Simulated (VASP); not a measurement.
```xyz
2
Lattice="1.6584 0.9575 3.0752 -1.6584 0.9575 3.0752 0.0000 -1.9149 3.0752" Properties=species:S:1:pos:R:3 pbc="T T T"
Si    -0.0051     0.0331     2.1153
Si     0.0051    -0.0331     7.1104
```

Calculation: PBE GGA, VASP's PBE PAW potentials (set 64) (plane waves; VASP). Numerical set-up: 300 eV cut-off, 8×8×8 Γ-centred mesh, Fermi-Dirac smearing of 0.10 eV, potentials Si.

Energy and stress use the plane-wave basis of the starting cell.

Problem. The ions, cell shape and volume are relaxed. What does this cell relax into?

Solution. 
```xyz
2
Lattice="1.7876 1.0300 2.9276 -1.7864 1.0301 2.9277 0.0008 -2.0657 2.9241" Properties=species:S:1:pos:R:3 pbc="T T T"
Si     0.0006    -0.0020     2.1950
Si     0.0014    -0.0036     6.5843
```
Space group Pm-3m (221), at a tolerance of 0.03 Å.

Problem. How do energy and volume change from the first to the last step?

Solution. The energy (σ→0) changes by -301.2 meV/atom and the volume by +10.5 %, in 15 ionic steps.

```tsv
step	E(σ→0) (eV)	max force (eV/Å)	pressure (GPa)	volume (Å³)
1	-9.5157	2.523	22.22	29.30
2	-9.8036	0.191	-11.34	38.73
3	-9.9864	0.619	-2.96	34.36
4	-9.9865	0.639	-2.66	34.25
5	-10.0485	0.534	-1.43	33.35
6	-10.0953	0.278	2.62	31.71
7	-10.1124	0.151	-0.72	32.65
8	-10.1124	0.151	-0.71	32.65
9	-10.1164	0.094	-0.19	32.44
10	-10.1169	0.077	0.05	32.36
11	-10.1177	0.049	-0.03	32.38
12	-10.1180	0.013	-0.12	32.40
13	-10.1181	0.006	0.15	32.32
14	-10.1181	0.007	0.08	32.34
15	-10.1181	0.004	-0.04	32.38
```

The structure was generated: Si was put into an ordered model structure, which need not be its known phase. In the starting cell atoms are displaced from their ideal sites. This run relaxes it. Symmetry was kept, so distortions that lower it aren't found. The run is one of a series of settings (EDIFFG = -0.01, IBRION = 2, ISIF = 3, NSW = 50 against the base run), some of them coarse on purpose.
